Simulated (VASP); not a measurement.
These are vdW-DF2, VASP's PBE PAW potentials (set 64) (plane waves; VASP 6.6.1) values and carry that method's errors.

The input files of a VASP run:

KPOINTS:
```
Automatic mesh
0
Gamma
8 8 8
0 0 0
```

### POSCAR
```
Sn
1
   -0.0000000000     3.4446231856     3.4446231856
    3.4446231856     0.0000000000     3.4446231856
    3.4446231856     3.4446231856    -0.0000000000
Sn
2
Direct
  0.0000000000   0.0000000000   0.0000000000
  0.2500000000   0.2500000000   0.2500000000
```

**INCAR**
```
SYSTEM = Sn
PREC = Accurate; ENCUT = 520; LREAL = .FALSE.
LASPH = .TRUE.
EDIFF = 1E-6; NELM = 100; ALGO = Normal
LMAXMIX = 4
ISMEAR = 1; SIGMA = 0.1
GGA = ML; LUSE_VDW = .TRUE.; AGGAC = 0.0
ZAB_VDW = -1.8867
IBRION = 2; NSW = 60; ISIF = 3
EDIFFG = -0.01
LWAVE = .FALSE.; LCHARG = .FALSE.
```

POTCAR, in this order: Sn_d (PBE.64 set). Program: vasp_std.

Output

OSZICAR:
```
       N       E                     dE             d eps       ncg     rms          rms(c)
DAV:   1     0.212058755307E+03    0.21206E+03   -0.15141E+04  1044   0.208E+03
DAV:   2     0.193811985298E+02   -0.19268E+03   -0.19071E+03  1046   0.425E+02
DAV:   3    -0.115895252201E+00   -0.19497E+02   -0.19119E+02  1202   0.146E+02
DAV:   4    -0.823213260148E+00   -0.70732E+00   -0.70566E+00  1142   0.288E+01
DAV:   5    -0.852433033487E+00   -0.29220E-01   -0.29218E-01  1390   0.561E+00    0.219E+00
DAV:   6    -0.807699873742E+00    0.44733E-01   -0.42561E-02  1094   0.213E+00    0.127E+00
DAV:   7    -0.782154487107E+00    0.25545E-01   -0.90948E-02  1078   0.245E+00    0.169E-01
DAV:   8    -0.782550227562E+00   -0.39574E-03   -0.37854E-03  1240   0.727E-01    0.583E-02
DAV:   9    -0.782602774845E+00   -0.52547E-04   -0.41401E-04  1288   0.166E-01    0.138E-02
DAV:  10    -0.782597899917E+00    0.48749E-05   -0.20703E-05  1178   0.560E-02    0.510E-03
DAV:  11    -0.782598783870E+00   -0.88395E-06   -0.27007E-06   852   0.154E-02
   1 F= -.78259878E+00 E0= -.78221193E+00  d E =-.782599E+00
       N       E                     dE             d eps       ncg     rms          rms(c)
DAV:   1    -0.787800846343E+00   -0.52029E-02   -0.11240E-01  1154   0.558E+00    0.372E-01
DAV:   2    -0.783736362979E+00    0.40645E-02   -0.75118E-03  1268   0.145E+00    0.166E-01
DAV:   3    -0.782834018067E+00    0.90234E-03   -0.29273E-03  1342   0.860E-01    0.237E-02
DAV:   4    -0.782805001650E+00    0.29016E-04   -0.10641E-04  1060   0.136E-01    0.652E-03
DAV:   5    -0.782805654027E+00   -0.65238E-06   -0.69935E-06  1104   0.271E-02
   2 F= -.78280565E+00 E0= -.78244154E+00  d E =-.206870E-03
```

### OUTCAR
```
------------------------ aborting loop because EDIFF is reached ----------------------------------------
  FORCE on cell =-STRESS in cart. coord.  units (eV):
  Direction    XX          YY          ZZ          XY          YZ          ZX
  --------------------------------------------------------------------------------------
  Total        0.0031867      0.0031867      0.0031867      0.0000000      0.0000000     -0.0000000
  in kB        0.0627103      0.0627103      0.0627103      0.0000000      0.0000000     -0.0000000
  external PRESSURE =       0.0627103 kB  Pullay stress =       0.0000000 kB
  volume of cell :       81.42
      direct lattice vectors                 reciprocal lattice vectors
    -0.000000000  3.440012629  3.440012629    -0.145348304  0.145348304  0.145348304
     3.440012629  0.000000000  3.440012629     0.145348304 -0.145348304  0.145348304
     3.440012629  3.440012629 -0.000000000     0.145348304  0.145348304 -0.145348304
 POSITION                                       TOTAL-FORCE (eV/Angst)
 -----------------------------------------------------------------------------------
     -0.00000      3.44001      3.44001        -0.000000      0.000000      0.000000
      1.72001      1.72001      1.72001         0.000000     -0.000000     -0.000000
 -----------------------------------------------------------------------------------
    total drift:                               -0.000000     -0.000000      0.000000
  FREE ENERGIE OF THE ION-ELECTRON SYSTEM (eV)
  ---------------------------------------------------
  free  energy   TOTEN  =        -0.7828056540 eV

  energy  without entropy=       -0.7817133116  energy(sigma->0) =       -0.78244154

 reached required accuracy - stopping structural energy minimisation
```
(Selected blocks of OUTCAR.)

**CONTCAR**
```
Sn
   1.00000000000000
    -0.0000000000000000    3.4400126288136605    3.4400126288136605
     3.4400126288136605    0.0000000000000000    3.4400126288136605
     3.4400126288136605    3.4400126288136605   -0.0000000000000000
  Sn
     2
Direct
     1.0000000000000000    0.0000000000000000    0.0000000000000000
     0.2500000000000000    0.2500000000000000    0.2500000000000000
```

**OUTCAR**
```
 val. band max:        3.8141808191   @ k =  -0.1250   0.1250   0.0000

 cond. band min:       3.8718966133   @ k =   0.1250   0.0000   0.0000


 Fermi energy:         3.8640609545

 k-point     1 :       0.0000    0.0000    0.0000
  band No.  band energies     occupation
      1     -17.4933      2.00000
      2     -17.4932      2.00000
      3     -17.4932      2.00000
      4     -17.4502      2.00000
      5     -17.4502      2.00000
      6     -17.2638      2.00000
      7     -17.2638      2.00000
      8     -17.2636      2.00000
      9     -17.2636      2.00000
     10     -17.2636      2.00000
     11      -5.6309      2.00000
     12       1.9221      2.00000
     13       4.0894     -0.00649
     14       4.0894     -0.00649
     15       4.0894     -0.00649
     16       6.0680      0.00000
     17       6.0680      0.00000
     18       6.0681      0.00000

 k-point     2 :       0.1250    0.0000    0.0000
  band No.  band energies     occupation
      1     -17.4993      2.00000
      2     -17.4993      2.00000
      3     -17.4907      2.00000
      4     -17.4417      2.00000
      5     -17.4417      2.00000
      6     -17.2796      2.00000
      7     -17.2796      2.00000
      8     -17.2665      2.00000
      9     -17.2494      2.00000
     10     -17.2494      2.00000
     11      -5.5070      2.00000
     12       1.1745      2.00000
     13       3.8719      0.86783
     14       3.8719      0.86772
     15       4.1539     -0.00033
     16       6.3577      0.00000
     17       6.3577      0.00000
     18       6.5006      0.00000

 k-point     3 :       0.2500    0.0000    0.0000
  band No.  band energies     occupation
      1     -17.5083      2.00000
      2     -17.5083      2.00000
      3     -17.4843      2.00000
      4     -17.4272      2.00000
      5     -17.4272      2.00000
      6     -17.2933      2.00000
      7     -17.2933      2.00000
      8     -17.2738      2.00000
      9     -17.2392      2.00000
...
```

Unless said otherwise, spin-orbit coupling is left out, though it shifts the bands of the heavy elements here.

The compound is Sn in the diamond structure, grey tin, stable below 13 °C. This run relaxes it. It comes out metallic, with partly filled bands at the Fermi level, so the valence and conduction band edges that VASP prints don't mark a gap. Symmetry was kept, so distortions that lower it aren't found. The start is the result of an earlier pass.
